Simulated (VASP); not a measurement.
Calculation: PBE GGA, VASP's PBE PAW potentials (set 64) (plane waves; VASP).

VASP input:

**KPOINTS**
```
Automatic mesh
0
Gamma
7 7 7
0 0 0
```

**POSCAR**
```
HgS
1
    0.0000000000     2.9835000000     2.9835000000
    2.9835000000     0.0000000000     2.9835000000
    2.9835000000     2.9835000000     0.0000000000
Hg S
1 1
Direct
  0.0000000000   0.0000000000   0.0000000000
  0.2500000000   0.2500000000   0.2500000000
```

INCAR:
```
ALGO=Normal   # blocked Davidson
ISIF=2
LWAVE=F
LASPH=T   # aspherical one-centre terms
IMIX=1
GGA=PE   # PBE
LCHARG=F
LREAL=F
PREC=Accurate
SYSTEM=HgS
BMIX=0.0001
ENCUT=400
EDIFF=1E-6
AMIX=0.2
SIGMA=0.05   # width (eV)
ISMEAR=0
LMAXMIX=6
NELM=100   # most electronic steps
```

POTCAR, in this order: Hg S (PBE.64 set). Program: vasp_std.

Output

File OUTCAR:
```
 ion  position               nearest neighbor table
   1  0.000  0.000  0.000-   2 2.58   2 2.58   2 2.58   2 2.58
   2  0.250  0.250  0.250-   1 2.58   1 2.58   1 2.58   1 2.58
  LATTYP: Found a face centered cubic cell.
 ALAT       =     5.9670000000
 Subroutine PRICEL returns:
 Original cell was already a primitive cell.
 Subroutine GETGRP returns: Found 24 space group operations
The static configuration has the point symmetry T_d .
The dynamic configuration has the point symmetry T_d .
 Subroutine INISYM returns: Found 24 space group operations
 Subroutine IBZKPT returns following result:
 Found     20 irreducible k-points:

 Following reciprocal coordinates:
            Coordinates               Weight
  0.000000  0.000000  0.000000      1.000000
  0.142857  0.000000  0.000000      8.000000
  0.285714  0.000000  0.000000      8.000000
  0.428571  0.000000  0.000000      8.000000
  0.142857  0.142857  0.000000      6.000000
  0.285714  0.142857  0.000000     24.000000
  0.428571  0.142857  0.000000     24.000000
 -0.428571  0.142857  0.000000     24.000000
 -0.285714  0.142857  0.000000     24.000000
...
```

### OSZICAR
```
       N       E                     dE             d eps       ncg     rms          rms(c)
DAV:   1     0.997767804506E+02    0.99777E+02   -0.75196E+03   520   0.997E+02
DAV:   2    -0.773645866695E+00   -0.10055E+03   -0.96489E+02   595   0.264E+02
DAV:   3    -0.496771758651E+01   -0.41941E+01   -0.41762E+01   615   0.557E+01
DAV:   4    -0.499959826604E+01   -0.31881E-01   -0.31875E-01   600   0.501E+00
DAV:   5    -0.500007749578E+01   -0.47923E-03   -0.47923E-03   615   0.604E-01    0.963E+00
DAV:   6    -0.464687977545E+01    0.35320E+00   -0.37007E-01   775   0.931E+00    0.857E+00
DAV:   7    -0.457454381725E+01    0.72336E-01   -0.15423E-01   583   0.415E+00    0.731E+00
DAV:   8    -0.455965936776E+01    0.14884E-01   -0.30988E-02   618   0.163E+00    0.607E+00
DAV:   9    -0.455493223295E+01    0.47271E-02   -0.35650E-03   535   0.585E-01    0.483E+00
DAV:  10    -0.455299557338E+01    0.19367E-02   -0.11133E-03   605   0.326E-01    0.383E+00
DAV:  11    -0.455204482230E+01    0.95075E-03   -0.30533E-04   575   0.184E-01    0.303E+00
DAV:  12    -0.455153034862E+01    0.51447E-03   -0.13101E-04   575   0.125E-01    0.240E+00
DAV:  13    -0.455124465105E+01    0.28570E-03   -0.75815E-05   570   0.976E-02    0.189E+00
DAV:  14    -0.455108672844E+01    0.15792E-03   -0.47548E-05   555   0.778E-02    0.149E+00
DAV:  15    -0.455100132594E+01    0.85402E-04   -0.30481E-05   575   0.622E-02    0.118E+00
DAV:  16    -0.455095685543E+01    0.44471E-04   -0.19386E-05   555   0.494E-02    0.932E-01
DAV:  17    -0.455093508919E+01    0.21766E-04   -0.12269E-05   555   0.391E-02    0.736E-01
DAV:  18    -0.455092559105E+01    0.94981E-05   -0.77486E-06   565   0.309E-02    0.581E-01
DAV:  19    -0.455092247118E+01    0.31199E-05   -0.48992E-06   565   0.245E-02    0.459E-01
DAV:  20    -0.455092247045E+01    0.73260E-09   -0.31017E-06   550   0.194E-02
   1 F= -.45509225E+01 E0= -.45508100E+01  d E =-.224873E-03
```

### OUTCAR
```
------------------------ aborting loop because EDIFF is reached ----------------------------------------
  FORCE on cell =-STRESS in cart. coord.  units (eV):
  Direction    XX          YY          ZZ          XY          YZ          ZX
  --------------------------------------------------------------------------------------
  Total        0.3217852      0.3217852      0.3217852      0.0000000     -0.0000000      0.0000000
  in kB        9.7066317      9.7066317      9.7066317      0.0000000     -0.0000000      0.0000000
  external PRESSURE =       9.7066317 kB  Pullay stress =       0.0000000 kB
  volume of cell :       53.11
      direct lattice vectors                 reciprocal lattice vectors
     0.000000000  2.983500000  2.983500000    -0.167588403  0.167588403  0.167588403
     2.983500000  0.000000000  2.983500000     0.167588403 -0.167588403  0.167588403
     2.983500000  2.983500000  0.000000000     0.167588403  0.167588403 -0.167588403
  FREE ENERGIE OF THE ION-ELECTRON SYSTEM (eV)
  ---------------------------------------------------
  free  energy   TOTEN  =        -4.5509224705 eV

  energy  without entropy=       -4.5506975975  energy(sigma->0) =       -4.55081003
```
(Selected blocks of OUTCAR.)

The compound is HgS in the zinc blende structure, metacinnabar; cinnabar is the stable form. The cell was not relaxed at this level. The run is one of a series of settings (AMIX = 0.2, BMIX = 0.0001, IMIX = 1 against the base run), some of them coarse on purpose.
